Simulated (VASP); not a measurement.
Method: PBE GGA with D3 dispersion (zero damping), VASP's PBE PAW potentials (set 64) (plane waves; VASP).

Input for VASP

**INCAR**
```
EDIFF  =  1E-6
IBRION  =  2   # conjugate gradients
ALGO  =  Normal
SYSTEM  =  MnSb
MAGMOM  =  3.6 3.6 0.0 0.0
NELM  =  100   # most electronic steps
ISPIN  =  2   # spin-polarised
GGA  =  PE   # PBE
ISIF  =  3   # ions, shape and volume
ISMEAR  =  1
IVDW  =  11
NSW  =  60   # most ionic steps
LASPH  =  T   # aspherical one-centre terms
SIGMA  =  0.1   # width (eV)
PREC  =  Accurate
ENCUT  =  520   # plane-wave cut-off (eV)
LORBIT  =  10
LMAXMIX  =  4
LWAVE  =  F
EDIFFG  =  -0.02   # ionic stop
LREAL  =  F   # projection in real space or not
LCHARG  =  F
```

### POSCAR
```
MnSb
1
    2.0055840883    -3.4737736150    -0.0000000000
    2.0055840883     3.4737736150    -0.0000000000
   -0.0000000000    -0.0000000000     5.5537902544
Mn Sb
2 2
Direct
  0.0000000000   0.0000000000   0.5000000000
  0.0000000000   0.0000000000   0.0000000000
  0.3333330000   0.6666670000   0.2500000000
  0.6666670000   0.3333330000   0.7500000000
```

**KPOINTS**
```
Automatic mesh
0
Gamma
8 8 5
0 0 0
```

POTCAR, in this order: Mn_pv Sb (PBE.64 set). Program: vasp_std.

The run wrote:

OUTCAR:
```
 ion  position               nearest neighbor table
   1  0.000  0.000  0.500-   3 2.70   4 2.70   4 2.70   3 2.70   4 2.70   3 2.70   2 2.78   2 2.78
  LATTYP: Found a hexagonal cell.
 ALAT       =     4.0111682417
 C/A-ratio  =     1.3845817277
 Subroutine PRICEL returns:
 Original cell was already a primitive cell.
 Subroutine GETGRP returns: Found 24 space group operations
The static configuration has the point symmetry D_3d.
 The point group associated with its full space group is D_6h.
The dynamic configuration has the point symmetry D_3d.
The overall configuration has the point symmetry D_3d.
 Subroutine INISYM returns: Found 24 space group operations
 Subroutine IBZKPT returns following result:
 Found     30 irreducible k-points:

 Following reciprocal coordinates:
            Coordinates               Weight
  0.000000  0.000000  0.000000      1.000000
  0.125000  0.000000  0.000000      6.000000
  0.250000  0.000000  0.000000      6.000000
  0.375000  0.000000  0.000000      6.000000
  0.500000  0.000000  0.000000      3.000000
  0.125000  0.125000  0.000000      6.000000
  0.250000  0.125000  0.000000     12.000000
  0.375000  0.125000  0.000000     12.000000
  0.250000  0.250000  0.000000      6.000000
  0.375000  0.250000  0.000000      6.000000
  0.000000  0.000000  0.200000      2.000000
  0.125000  0.000000  0.200000     12.000000
  0.250000  0.000000  0.200000     12.000000
  0.375000  0.000000  0.200000     12.000000
  0.500000  0.000000  0.200000      6.000000
  0.125000  0.125000  0.200000     12.000000
  0.250000  0.125000  0.200000     24.000000
  0.375000  0.125000  0.200000     24.000000
  0.250000  0.250000  0.200000     12.000000
  0.375000  0.250000  0.200000     12.000000
  0.000000  0.000000  0.400000      2.000000
  0.125000  0.000000  0.400000     12.000000
  0.250000  0.000000  0.400000     12.000000
  0.375000  0.000000  0.400000     12.000000
  0.500000  0.000000  0.400000      6.000000
  0.125000  0.125000  0.400000     12.000000
  0.250000  0.125000  0.400000     24.000000
  0.375000  0.125000  0.400000     24.000000
  0.250000  0.250000  0.400000     12.000000
  0.375000  0.250000  0.400000     12.000000
   k-points           NKPTS =     30   k-points in BZ     NKDIM =     30   number of bands    NBANDS=     26
   number of dos      NEDOS =    301   number of ions     NIONS =      4
   total plane-waves  NPLWV =  37800
   dimension x,y,z NGX =    30 NGY =   30 NGZ =   42
   dimension x,y,z NGXF=    60 NGYF=   60 NGZF=   84
   ions per type =               2   2
   PREC   = accura    normal or accurate (medium, high low for compatibility)
   ISTART =      0    job   : 0-new  1-cont  2-samecut
   ICHARG =      2    charge: 1-file 2-atom 10-const
   ISPIN  =      2    spin polarized calculation?
   LNONCOLLINEAR =      F non collinear calculations
   LSORBIT =      F    spin-orbit coupling
   INIWAV =      1    electr: 0-lowe 1-rand  2-diag
   ENCUT  =  520.0 eV  38.22 Ry    6.18 a.u.   7.46  7.46 10.33*2*pi/ulx,y,z
   NELM   =    100;   NELMIN=  2; NELMDL= -5     # of ELM steps
   EDIFF  = 0.1E-05   stopping-criterion for ELM
   LREAL  =      F    real-space projection
   NLSPLINE    = F    spline interpolate recip. space projectors
   LMAXMIX     =    4 max onsite mixed and CHGCAR
   VOSKOWN=      0    Vosko Wilk Nusair interpolation
   EDIFFG = -.2E-01   stopping-criterion for IOM
   NSW    =     60    number of steps for IOM
   NBLOCK =      1;   KBLOCK =     60    inner block; outer block
   IBRION =      2    ionic relax: 0-MD 1-quasi-New 2-CG
   NFREE  =      1    steps in history (QN), initial steepest desc. (CG)
   ISIF   =      3    stress and relaxation
   ISYM   =      2    0-nonsym 1-usesym 2-fastsym
...
```

OSZICAR:
```
       N       E                     dE             d eps       ncg     rms          rms(c)
DAV:   1     0.326467731025E+03    0.32647E+03   -0.19030E+04  3368   0.140E+03
DAV:   2    -0.985367996929E+01   -0.33632E+03   -0.32456E+03  3194   0.395E+02
DAV:   3    -0.275967691066E+02   -0.17743E+02   -0.17161E+02  3706   0.985E+01
DAV:   4    -0.280113914672E+02   -0.41462E+00   -0.41276E+00  3466   0.144E+01
DAV:   5    -0.280193039258E+02   -0.79125E-02   -0.79113E-02  3550   0.235E+00    0.156E+01
DAV:   6    -0.290287041668E+02   -0.10094E+01   -0.27251E+01  3362   0.535E+01    0.180E+01
DAV:   7    -0.263026869583E+02    0.27260E+01   -0.11378E+01  3262   0.374E+01    0.569E+00
DAV:   8    -0.263438838811E+02   -0.41197E-01   -0.61250E-01  3278   0.449E+00    0.249E+00
DAV:   9    -0.263272430381E+02    0.16641E-01   -0.13488E-01  3322   0.317E+00    0.965E-01
DAV:  10    -0.263293143815E+02   -0.20713E-02   -0.10714E-02  3420   0.834E-01    0.547E-01
DAV:  11    -0.263297481194E+02   -0.43374E-03   -0.94254E-04  3402   0.225E-01    0.256E-01
DAV:  12    -0.263297289910E+02    0.19128E-04   -0.42527E-04  3534   0.154E-01    0.109E-01
DAV:  13    -0.263297376317E+02   -0.86407E-05   -0.84022E-05  3552   0.671E-02    0.478E-02
DAV:  14    -0.263297436996E+02   -0.60679E-05   -0.16753E-05  3412   0.266E-02    0.216E-02
DAV:  15    -0.263297423479E+02    0.13517E-05   -0.23243E-06  2540   0.152E-02    0.783E-03
DAV:  16    -0.263297414322E+02    0.91573E-06   -0.39053E-07  1680   0.462E-03
   1 F= -.27461629E+02 E0= -.27461158E+02  d E =-.274616E+02  mag=     5.9918
       N       E                     dE             d eps       ncg     rms          rms(c)
DAV:   1    -0.263460012647E+02   -0.16259E-01   -0.35368E-01  3238   0.470E+00    0.935E-01
DAV:   2    -0.263395035140E+02    0.64978E-02   -0.54290E-02  3472   0.257E+00    0.833E-01
DAV:   3    -0.263338870680E+02    0.56164E-02   -0.18766E-02  3302   0.163E+00    0.356E-01
DAV:   4    -0.263326972031E+02    0.11899E-02   -0.29480E-03  3404   0.333E-01    0.128E-01
DAV:   5    -0.263326163941E+02    0.80809E-04   -0.35770E-04  3364   0.176E-01    0.452E-02
DAV:   6    -0.263326120760E+02    0.43181E-05   -0.38382E-05  3438   0.529E-02    0.198E-02
DAV:   7    -0.263326170000E+02   -0.49240E-05   -0.40004E-06  2782   0.152E-02    0.777E-03
DAV:   8    -0.263326177245E+02   -0.72458E-06   -0.49960E-07  1628   0.662E-03
   2 F= -.27464173E+02 E0= -.27463660E+02  d E =-.254439E-02  mag=     6.0042
       N       E                     dE             d eps       ncg     rms          rms(c)
DAV:   1    -0.263538928024E+02   -0.21276E-01   -0.53105E-01  3232   0.575E+00    0.114E+00
DAV:   2    -0.263446717637E+02    0.92210E-02   -0.87535E-02  3474   0.314E+00    0.104E+00
DAV:   3    -0.263360205606E+02    0.86512E-02   -0.31817E-02  3322   0.200E+00    0.430E-01
DAV:   4    -0.263342373895E+02    0.17832E-02   -0.43589E-03  3336   0.404E-01    0.160E-01
DAV:   5    -0.263341184645E+02    0.11893E-03   -0.53868E-04  3352   0.213E-01    0.602E-02
DAV:   6    -0.263341153017E+02    0.31628E-05   -0.61195E-05  3354   0.661E-02    0.268E-02
DAV:   7    -0.263341219785E+02   -0.66768E-05   -0.58751E-06  2970   0.185E-02    0.107E-02
DAV:   8    -0.263341227196E+02   -0.74119E-06   -0.75266E-07  1624   0.849E-03
   3 F= -.27465389E+02 E0= -.27464821E+02  d E =-.375993E-02  mag=     6.0047
```

### OUTCAR
```
------------------------ aborting loop because EDIFF is reached ----------------------------------------
 Edisp (eV)   -1.13127
  FORCE on cell =-STRESS in cart. coord.  units (eV):
  Direction    XX          YY          ZZ          XY          YZ          ZX
  --------------------------------------------------------------------------------------
  Total      -0.02832    -0.02832    -0.07926     0.00000    -0.00000     0.00000
  in kB      -0.58469    -0.58469    -1.63616     0.00000    -0.00000     0.00000
  external pressure =       -0.94 kB  Pullay stress =        0.00 kB
  volume of cell :       77.61
      direct lattice vectors                 reciprocal lattice vectors
     2.018963647 -3.496947691  0.000000000     0.247651809 -0.142981836  0.000000000
     2.018963647  3.496947691 -0.000000000     0.247651809  0.142981836  0.000000000
    -0.000000000  0.000000000  5.496463148     0.000000000  0.000000000  0.181935178
 POSITION                                       TOTAL-FORCE (eV/Angst)
 -----------------------------------------------------------------------------------
     -0.00000      0.00000      2.74823         0.000000      0.000000     -0.000000
      0.00000      0.00000      0.00000         0.000000      0.000000     -0.000000
      2.01896      1.16565      1.37412         0.000000      0.000000      0.000000
      2.01896     -1.16565      4.12235        -0.000000     -0.000000     -0.000000
 -----------------------------------------------------------------------------------
    total drift:                                0.000000      0.000000      0.000000
  FREE ENERGIE OF THE ION-ELECTRON SYSTEM (eV)
  ---------------------------------------------------
  free  energy   TOTEN  =       -27.4653886037 eV

  energy  without entropy=      -27.4636868277  energy(sigma->0) =      -27.46482135

 total charge

# of ion       s       p       d       tot
------------------------------------------
    1        0.292   6.251   5.109  11.652
    2        0.292   6.251   5.109  11.652
    3        1.124   1.306   0.057   2.487
    4        1.124   1.306   0.057   2.487
--------------------------------------------------
tot          2.833  15.114  10.331  28.279

 magnetization (x)

# of ion       s       p       d       tot
------------------------------------------
    1        0.031   0.029   2.985   3.044
    2        0.031   0.029   2.985   3.044
    3       -0.002  -0.125   0.007  -0.120
    4       -0.002  -0.125   0.007  -0.120
--------------------------------------------------
tot          0.057  -0.192   5.983   5.848

 reached required accuracy - stopping structural energy minimisation
```
(Selected blocks of OUTCAR.)

**CONTCAR**
```
MnSb
   1.00000000000000
     2.0189636466996372   -3.4969476914362732    0.0000000000000000
     2.0189636466996372    3.4969476914362732   -0.0000000000000000
    -0.0000000000000000    0.0000000000000000    5.4964631484897435
  Mn              Sb
     2     2
Direct
     0.0000000000000000    0.0000000000000000    0.5000000000000000
     0.0000000000000000    0.0000000000000000    0.0000000000000000
     0.3333330000000032    0.6666669999999968    0.2500000000000000
     0.6666669999999968    0.3333330000000032    0.7500000000000000
```

OUTCAR:
```
 val. band max:        8.8969671347   @ k =   0.1250   0.0000   0.4000

 cond. band min:       8.9200000154   @ k =   0.1250   0.0000   0.0000


 Fermi energy:         8.9177216940

 spin component 1

 k-point     1 :       0.0000    0.0000    0.0000
  band No.  band energies     occupation
      1     -40.8282      1.00000
      2     -40.8282      1.00000
      3     -40.8145      1.00000
      4     -40.8145      1.00000
      5     -40.5342      1.00000
      6     -40.3951      1.00000
      7      -3.3067      1.00000
      8       0.3162      1.00000
      9       2.8727      1.00000
     10       4.7912      1.00000
     11       4.7912      1.00000
     12       5.6510      1.00000
     13       5.9726      1.00000
     14       5.9726      1.00000
     15       6.3775      1.00000
     16       6.3775      1.00000
     17       7.3423      1.00000
     18       7.3423      1.00000
     19       8.9880      0.03905
     20       9.4593     -0.00000
     21       9.4593     -0.00000
     22      11.5704      0.00000
     23      11.5704      0.00000
     24      12.0019      0.00000
     25      12.0239      0.00000
     26      14.3180      0.00000

 k-point     2 :       0.1250    0.0000    0.0000
  band No.  band energies     occupation
      1     -40.8287      1.00000
      2     -40.8284      1.00000
      3     -40.8148      1.00000
      4     -40.8145      1.00000
      5     -40.5340      1.00000
      6     -40.3951      1.00000
      7      -3.1253      1.00000
      8       0.2947      1.00000
      9       3.0824      1.00000
     10       4.7962      1.00000
     11       4.8490      1.00000
     12       5.5867      1.00000
     13       5.8690      1.00000
     14       5.9045      1.00000
     15       6.2603      1.00000
     16       6.4228      1.00000
     17       7.3106      1.00000
     18       7.3415      1.00000
     19       8.3495      1.00000
     20       8.9200      0.48072
...
```

The moments were started parallel, and other spin orders were not tried in this run. Unless said otherwise, spin-orbit coupling is left out, though it shifts the bands of the heavy elements here.

The compound is MnSb in the NiAs type structure. This run relaxes it. Symmetry was kept, so distortions that lower it aren't found. The start is the result of an earlier pass.
